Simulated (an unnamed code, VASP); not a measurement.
# Cross-check of SnS2 between VASP and the unnamed code, part 2 of 3

Aim: how closely do two programs agree when they are given the same cell, functional and k mesh? The cell is taken from a series of runs on this material, whose earlier steps may have relaxed, scaled, displaced or heated it; both programs get it as it stands.

VASP 6.6.1 and the unnamed code.

So far: Set-up; VASP: zone-centre phonons, PBE with D3(BJ).

**2. VASP: zone-centre phonons, PBE with D3(BJ) (continued)**

Level of this step: PBE with D3(BJ); plane waves and PAW (Sn_d, S) (VASP).

From OUTCAR (step 2):

```text
ion  position               nearest neighbor table
   1  0.000  0.000  0.179-   4 2.58   4 2.58   4 2.58   5 2.58   5 2.58   5 2.58
   2  0.000  0.000  0.288-   6 2.58   7 2.58   6 2.58   7 2.58   6 2.58   7 2.58
   3  0.000  0.000  0.398-   9 2.58   9 2.58   9 2.58   8 2.58   8 2.58   8 2.58
   4  0.333  0.667  0.207-   1 2.58   1 2.58   1 2.58
   5  0.667  0.333  0.152-   1 2.58   1 2.58   1 2.58
   6  0.333  0.667  0.316-   2 2.58   2 2.58   2 2.58
   7  0.667  0.333  0.261-   2 2.58   2 2.58   2 2.58
   8  0.333  0.667  0.425-   3 2.58   3 2.58   3 2.58
   9  0.667  0.333  0.370-   3 2.58   3 2.58   3 2.58

  LATTYP: Found a hexagonal cell.
 ALAT       =     3.6678558420
 C/A-ratio  =    14.5262058203

 Subroutine GETGRP returns: Found 12 space group operations
 (whereof  6 operations were pure point group operations)

The static configuration has the point symmetry C_3v.
 The point group associated with its full space group is D_3d.

 Found     12 irreducible k-points:

   k-points           NKPTS =     12   k-points in BZ     NKDIM =     12   number of bands    NBANDS=     48

   dimension x,y,z NGX =    28 NGY =   28 NGZ =  392
   dimension x,y,z NGXF=    56 NGYF=   56 NGZF=  784

   ENCUT  =  500.0 eV  36.75 Ry    6.06 a.u.   6.69  6.69 97.14*2*pi/ulx,y,z

   NELECT =      78.0000    total number of electrons

 k-points in reciprocal lattice and weights: Automatic mesh
   0.00000000  0.00000000  0.00000000       0.012
   0.11111111 -0.00000000  0.00000000       0.074
   0.22222222 -0.00000000  0.00000000       0.074
   0.33333333 -0.00000000  0.00000000       0.074
   0.44444444 -0.00000000  0.00000000       0.074
   0.11111111  0.11111111  0.00000000       0.074
   0.22222222  0.11111111  0.00000000       0.148
   0.33333333  0.11111111  0.00000000       0.148
   0.44444444  0.11111111  0.00000000       0.074
   0.22222222  0.22222222  0.00000000       0.074
   0.33333333  0.22222222  0.00000000       0.148
   0.33333333  0.33333333  0.00000000       0.025

 Edisp (eV)   -2.64798

 average (electrostatic) potential at core
       1-109.3814       2-109.4078       3-109.4147       4 -93.3413       5 -93.3088
       6 -93.3890       7 -93.3443       8 -93.3416       9 -93.3734

 E-fermi :  -2.2147

 k-point     1 :       0.0000    0.0000    0.0000
  band No.  band energies     occupation
    ...
     35      -3.1680      2.00000
     36      -3.1680      2.00000
     37      -3.1631      2.00000
     38      -3.1224      2.00000
     39      -3.1224      2.00000
     40      -0.8972      0.00000
     41      -0.4532      0.00000
     42      -0.0123      0.00000
     43       0.7389      0.00000
     44       0.7890      0.00000
    ...

 k-point     2 :       0.1111   -0.0000    0.0000
  band No.  band energies     occupation
    ...
     35      -3.4997      2.00000
     36      -3.1758      2.00000
     37      -3.0805      2.00000
     38      -3.0489      2.00000
     39      -3.0232      2.00000
     40      -0.3053      0.00000
     41      -0.1356      0.00000
     42       0.0345      0.00000
     43       1.3336      0.00000
     44       1.3969      0.00000
    ...

 k-point     3 :       0.2222   -0.0000    0.0000
  band No.  band energies     occupation
    ...
     35      -3.5174      2.00000
     36      -3.2433      2.00000
     37      -3.1160      2.00000
     38      -3.0776      2.00000
     39      -3.0282      2.00000
     40      -0.5432      0.00000
     41      -0.3163      0.00000
     42      -0.1076      0.00000
     43       1.7108      0.00000
     44       1.8826      0.00000
    ...

 Edisp (eV)   -2.64765

[...]
-----------------------------------------------------------------------------------
    total drift:                                0.000000      0.000000     -0.000715

  FREE ENERGIE OF THE ION-ELECTRON SYSTEM (eV)
  ---------------------------------------------------
  free  energy   TOTEN  =       -42.1587771341 eV

  energy  without entropy=      -42.1587771341  energy(sigma->0) =      -42.15877713

 Eigenvectors and eigenvalues of the dynamical matrix
 ----------------------------------------------------

   1 f  =   10.561496 THz    66.359836 2PiTHz  352.293582 cm-1    43.678818 meV
             X         Y         Z           dx          dy          dz
      0.000000  0.000000  9.555610     0.000000    0.000000   -0.293710
      0.000000  0.000000 15.370000    -0.000000   -0.000000    0.407486
      0.000000  0.000000 21.184390    -0.000000    0.000000   -0.293710
     -0.000000  2.117638 11.035560    -0.000000   -0.000000    0.302193
      1.833928  1.058819  8.073227     0.000000    0.000000    0.275409
     -0.000000  2.117638 16.849079    -0.000000    0.000000   -0.404402
      1.833928  1.058819 13.890921     0.000000    0.000000   -0.404402
     -0.000000  2.117638 22.666773    -0.000000   -0.000000    0.275409
      1.833928  1.058819 19.704440     0.000000   -0.000000    0.302193

   2 f  =   10.534638 THz    66.191084 2PiTHz  351.397706 cm-1    43.567743 meV
             X         Y         Z           dx          dy          dz
      0.000000  0.000000  9.555610    -0.000000   -0.000000    0.415821
      0.000000  0.000000 15.370000     0.000000    0.000000   -0.000000
      0.000000  0.000000 21.184390     0.000000    0.000000   -0.415821
     -0.000000  2.117638 11.035560     0.000000    0.000000   -0.409452
      1.833928  1.058819  8.073227    -0.000000   -0.000000   -0.398672
     -0.000000  2.117638 16.849079     0.000000    0.000000   -0.022413
      1.833928  1.058819 13.890921    -0.000000   -0.000000    0.022413
     -0.000000  2.117638 22.666773     0.000000    0.000000    0.398672
      1.833928  1.058819 19.704440    -0.000000   -0.000000    0.409452

   3 f  =   10.452855 THz    65.677223 2PiTHz  348.669700 cm-1    43.229514 meV
             X         Y         Z           dx          dy          dz
      0.000000  0.000000  9.555610    -0.000000   -0.000000    0.295044
      0.000000  0.000000 15.370000     0.000000    0.000000    0.419789
      0.000000  0.000000 21.184390    -0.000000    0.000000    0.295044
     -0.000000  2.117638 11.035560     0.000000    0.000000   -0.275448
      1.833928  1.058819  8.073227    -0.000000   -0.000000   -0.289941
     -0.000000  2.117638 16.849079    -0.000000   -0.000000   -0.406079
      1.833928  1.058819 13.890921    -0.000000   -0.000000   -0.406079
     -0.000000  2.117638 22.666773    -0.000000   -0.000000   -0.289941
      1.833928  1.058819 19.704440     0.000000    0.000000   -0.275448

   4 f  =    9.165386 THz    57.587818 2PiTHz  305.724367 cm-1    37.904974 meV
             X         Y         Z           dx          dy          dz
      0.000000  0.000000  9.555610    -0.000000    0.000000   -0.021276
      0.000000  0.000000 15.370000     0.000000    0.000000   -0.000000
      0.000000  0.000000 21.184390     0.000000   -0.000000    0.021276
     -0.000000  2.117638 11.035560     0.000000    0.000000   -0.310493
      1.833928  1.058819  8.073227    -0.000000   -0.000000    0.327284
     -0.000000  2.117638 16.849079     0.000000   -0.000000   -0.544083
      1.833928  1.058819 13.890921    -0.000000    0.000000    0.544083
     -0.000000  2.117638 22.666773    -0.000000   -0.000000   -0.327284
      1.833928  1.058819 19.704440     0.000000    0.000000    0.310493

   5 f  =    9.083086 THz    57.070711 2PiTHz  302.979126 cm-1    37.564607 meV
             X         Y         Z           dx          dy          dz
      0.000000  0.000000  9.555610     0.000000   -0.000000    0.008367
      0.000000  0.000000 15.370000    -0.000000   -0.000000   -0.026423
      0.000000  0.000000 21.184390    -0.000000   -0.000000    0.008367
     -0.000000  2.117638 11.035560    -0.000000    0.000000    0.498494
      1.833928  1.058819  8.073227     0.000000    0.000000   -0.500941
     -0.000000  2.117638 16.849079    -0.000000   -0.000000    0.011961
      1.833928  1.058819 13.890921     0.000000   -0.000000    0.011961
     -0.000000  2.117638 22.666773    -0.000000    0.000000   -0.500941
      1.833928  1.058819 19.704440     0.000000    0.000000    0.498494

   6 f  =    9.028766 THz    56.729413 2PiTHz  301.167232 cm-1    37.339961 meV
             X         Y         Z           dx          dy          dz
      0.000000  0.000000  9.555610    -0.000000    0.000000    0.005599
      0.000000  0.000000 15.370000     0.000000    0.000000    0.000000
      0.000000  0.000000 21.184390    -0.000000    0.000000   -0.005599
     -0.000000  2.117638 11.035560     0.000000   -0.000000   -0.389541
      1.833928  1.058819  8.073227    -0.000000   -0.000000    0.380559
     -0.000000  2.117638 16.849079    -0.000000    0.000000    0.451000
      1.833928  1.058819 13.890921    -0.000000    0.000000   -0.451000
     -0.000000  2.117638 22.666773     0.000000   -0.000000   -0.380559
      1.833928  1.058819 19.704440     0.000000    0.000000    0.389541

   7 f  =    6.301782 THz    39.595266 2PiTHz  210.204834 cm-1    26.062066 meV
             X         Y         Z           dx          dy          dz
      0.000000  0.000000  9.555610     0.000007   -0.203111   -0.000000
      0.000000  0.000000 15.370000    -0.000015    0.438082   -0.000000
      0.000000  0.000000 21.184390     0.000007   -0.203111    0.000000
     -0.000000  2.117638 11.035560    -0.000013    0.385614   -0.000000
      1.833928  1.058819  8.073227    -0.000002    0.044009   -0.000000
     -0.000000  2.117638 16.849079     0.000016   -0.460601   -0.000000
      1.833928  1.058819 13.890921     0.000016   -0.460601   -0.000000
     -0.000000  2.117638 22.666773    -0.000002    0.044009    0.000000
      1.833928  1.058819 19.704440    -0.000013    0.385614   -0.000000

   8 f  =    6.301782 THz    39.595266 2PiTHz  210.204834 cm-1    26.062066 meV
             X         Y         Z           dx          dy          dz
      0.000000  0.000000  9.555610     0.203111    0.000007   -0.000000
      0.000000  0.000000 15.370000    -0.438082   -0.000015    0.000000
      0.000000  0.000000 21.184390     0.203111    0.000007    0.000000
     -0.000000  2.117638 11.035560    -0.385614   -0.000013   -0.000000
      1.833928  1.058819  8.073227    -0.044009   -0.000002    0.000000
     -0.000000  2.117638 16.849079     0.460601    0.000016    0.000000
      1.833928  1.058819 13.890921     0.460601    0.000016    0.000000
     -0.000000  2.117638 22.666773    -0.044009   -0.000002    0.000000
      1.833928  1.058819 19.704440    -0.385614   -0.000013    0.000000

   9 f  =    6.228872 THz    39.137159 2PiTHz  207.772814 cm-1    25.760534 meV
             X         Y         Z           dx          dy          dz
      0.000000  0.000000  9.555610     0.000016   -0.280251    0.000000
      0.000000  0.000000 15.370000     0.000000   -0.000000    0.000000
      0.000000  0.000000 21.184390    -0.000016    0.280251   -0.000000
     -0.000000  2.117638 11.035560    -0.000028    0.489341    0.000000
      1.833928  1.058819  8.073227    -0.000005    0.091917   -0.000000
     -0.000000  2.117638 16.849079    -0.000024    0.416601   -0.000000
      1.833928  1.058819 13.890921     0.000024   -0.416601    0.000000
     -0.000000  2.117638 22.666773     0.000005   -0.091917   -0.000000
      1.833928  1.058819 19.704440     0.000028   -0.489341    0.000000

  10 f  =    6.228872 THz    39.137159 2PiTHz  207.772814 cm-1    25.760534 meV
             X         Y         Z           dx          dy          dz
      0.000000  0.000000  9.555610    -0.280251   -0.000016   -0.000000
      0.000000  0.000000 15.370000     0.000000    0.000000    0.000000
      0.000000  0.000000 21.184390     0.280251    0.000016    0.000000
     -0.000000  2.117638 11.035560     0.489341    0.000028    0.000000
      1.833928  1.058819  8.073227     0.091917    0.000005   -0.000000
     -0.000000  2.117638 16.849079     0.416601    0.000024    0.000000
    [... 204 further lines ...]
      1.833928  1.058819 13.890921     0.174284   -0.166373   -0.000000
     -0.000000  2.117638 22.666773     0.175780   -0.167801   -0.000000
      1.833928  1.058819 19.704440     0.175752   -0.167774   -0.000000

 ELASTIC MODULI CONTR FROM IONIC RELAXATION (kBar)
 Direction    XX          YY          ZZ          XY          YZ          ZX
 --------------------------------------------------------------------------------
 XX         -72.5344    -70.4046   -164.6495      0.0000     11.8707     -0.0000
 YY         -70.4046    -72.5344   -164.6495      0.0000    -11.8707     -0.0000
 ZZ        -164.6495   -164.6495   -379.7568      0.0000     -0.0000     -0.0000
 XY           0.0000      0.0000      0.0000     -1.0649      0.0000     11.8707
 YZ          11.8707    -11.8707     -0.0000      0.0000   -136.3791     -0.0000
 ZX          -0.0000     -0.0000     -0.0000     11.8707     -0.0000   -136.3791
 --------------------------------------------------------------------------------

 total charge
# of ion       s       p       d       tot
------------------------------------------
    1        1.020   1.028  10.138  12.186
    2        1.021   1.035  10.141  12.197
    3        1.020   1.028  10.138  12.186
    4        1.367   2.333   0.000   3.699
    5        1.364   2.334   0.000   3.698
    6        1.366   2.336   0.000   3.702
    7        1.366   2.336   0.000   3.702
    8        1.364   2.334   0.000   3.698
    9        1.367   2.333   0.000   3.699
--------------------------------------------------
tot         11.256  17.095  30.417  58.768

[... 3 further parts left out ...]
```

The last energy, forces, stress and levels in OUTCAR belong to the last displaced cell, not to the cell of POSCAR.

Levels, forces or a CONTCAR printed for this step are those of its last displaced cell, not of the structure at rest.

(Part 2 of 3 ends here.)

[Lines on the potential files, build, host, timing and source positions are cut from VASP's logs without a mark.]

[Logs are printed without paths, hosts, clocks, repeated set-up lines and the standing remarks that a program may print on its own settings, such as how far it seeks lower states.]

[Hosts, paths, dates, database ids (printed as entryN), source tags and the programs' standing remarks are cut or masked in the printed files.]

[VASP runs that did not converge can be left out without a line of their own.]
